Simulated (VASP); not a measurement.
# BPH₆: convergence, self-consistent run

BPH₆, molecule in box, 8 atoms in the cell. PBE; PAW potentials B, P, H (PBE set). VASP 6.6.1. The cell is changed on purpose: last atom moved by 0.08 Å along z.

Wanted: energy within 0.5 meV/atom.

What the run is for: energy; Accuracy asked: tight.

POSCAR:
```
BPH6
1.0
   13.0000000000      0.0000000000      0.0000000000
    0.0000000000     12.0000000000      0.0000000000
    0.0000000000      0.0000000000     13.0000000000
B P H
1 1 6
Direct
    0.4532346200      0.5244750000      0.4288153800
    0.5293884600      0.4904083300      0.5504846200
    0.3657500000      0.5341333300      0.4591153800
    0.4677192300      0.4446916700      0.3738923100
    0.4917423100      0.6100583300      0.3983615400
    0.5282269200      0.5685166700      0.6313384600
    0.6362500000      0.4738500000      0.5412076900
    0.5028730800      0.3934416700      0.6116307700
```

The series start from Plane-wave cutoff (eV): 420; Projection operators (LREAL): False; Electronic algorithm: ALGO=Normal; Density mixing: defaults; Electronic threshold (eV): 1e-6. Each series keeps the choices made before it, and each single choice may use up half of a tolerance.

## Plane-wave cutoff (eV)

| Plane-wave cutoff (eV) | Energy less reference (meV/atom) | SCF iterations |
|---|---|---|
| 320 | 11.11 | 28 |
| 370 | 5.55 | 28 |
| 420 | 2.82 | 28 |
| 480 | 1.12 | 28 |
| 580 (reference) | 0.00 | 28 |

Chosen: 580; the next looser run is off by more than half of the tolerance, so convergence isn't shown beyond this value.

## Projection operators (LREAL)

| Projection operators (LREAL) | Energy less reference (meV/atom) | SCF iterations | Time (s) |
|---|---|---|---|
| False | 0.00 | 28 | 254 |
| Auto, ROPT -0.0001 | -0.09 | 28 | 218 |
| Auto, ROPT -0.00025 | -0.05 | 28 | 218 |
| Auto, ROPT -0.0005 | 0.01 | 28 | 224 |
| Auto, ROPT -0.001 | -0.04 | 28 | 217 |
| Auto, ROPT -0.002 | -0.11 | 28 | 245 |

Chosen: False; no other choice that stays within half of the tolerance saves 30 % of the time.

## Electronic algorithm

| Electronic algorithm | Energy less reference (meV/atom) | SCF iterations |
|---|---|---|
| ALGO=Normal | 0.00 | 28 |
| ALGO=Fast | 0.00 | 27 |
| ALGO=VeryFast | 0.00 | 29 |
| ALGO=All ISEARCH=1 | 0.00 | 20 |
| ALGO=All ISEARCH=0 | 0.00 | 20 |
| ALGO=Damped TIME=0.4 | 0.00 | 26 |
| ALGO=Damped TIME=0.1 | 0.00 | 47 |

Chosen: ALGO=Damped TIME=0.4; it ran faster than the first row here, though the host's load varied.

## All choices together

| Input | Energy less reference (meV/atom) |
|---|---|
| the program's defaults (naive) | 13.48 |
| chosen settings | 0.00 |
| reference settings throughout | 0.00 |

The chosen settings stay within the tolerance of the reference run, but the reference itself isn't shown to be converged in: Plane-wave cutoff (eV), Electronic threshold (eV).

## The input

INCAR:
```
  GGA = PE
  ISMEAR = 0
  SIGMA = 0.03
  LWAVE = F
  LCHARG = F
  ISIF = 0
  PREC = Accurate
  LASPH = T
  LREAL = F
  ALGO = Damped
  EDIFF = 1E-6
  NELM = 120
  GGA_COMPAT = F
  ENCUT = 580
  EFERMI = MIDGAP
  NELMDL = -8
  TIME = 0.4
```

KPOINTS:
```
k-points
0
Gamma
  1 1 1
```

Commands:
```
cat potpaw_PBE.64/B/POTCAR potpaw_PBE.64/P/POTCAR potpaw_PBE.64/H/POTCAR > POTCAR
mpirun -np 1 vasp_gam > vasp.out
```

The chosen input took VASP 6.6.1 160 s on 1 core (Intel Xeon Platinum 8259CL @ 2.50GHz (Skylake/Cascade Lake)), a shared host.

## An input that fails: mixing far too strong

VASP's message: ERROR FEXCP: supplied Exchange-correletion table is too small, maximal index : 5174.

Changes against the starting input:
```
- NELM = 120
+ NELM = 60
+ IMIX = 1
+ AMIX = 2.5
+ BMIX = 0.0001
```
